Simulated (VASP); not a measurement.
```
GaP
1.0
    0.00000     2.72500     2.72500
    2.72500     0.00000     2.72500
    2.72500     2.72500     0.00000
Ga P
1 1
Direct
  0.00000   0.00000   0.00000
  0.25000   0.25000   0.25000
```

The base run (VASP): PBE GGA, plane waves, VASP's PBE PAW potentials (set 64). Numerical set-up: 400 eV cut-off, 8×8×8 Γ-centred mesh, Gaussian smearing of 0.050 eV, potentials Ga_d P.

The base run took about 10 core-seconds. Times come from single runs on busy shared machines, so they are rough: good to a factor of about 2.

Pressures at a finite cut-off hold a Pulay part. The rows that change only ENCUT show its size at the base run's 400 eV.

```tsv
setting	cost over the base run	electronic steps	bands	pressure (GPa)
ENCUT = 520, POTCAR Ga P (PBE.64 set)	within a factor of 2	12	8	4.01
base run	reference	12	13	2.26
ENCUT = 520	within a factor of 2	12	13	2.46
ENCUT = 800, POTCAR Ga_h P (PBE.64 set)	about 2 times	12	13	2.52
ENCUT = 800	about 2 times	12	13	2.47
ENCUT = 800, POTCAR Ga_d P_h (PBE.64 set)	about 2 times	13	13	2.52
```

Left out are runs that failed, have no time on record or changed the cell.

The compound is GaP in the zinc blende structure. The cell was not relaxed at this level.
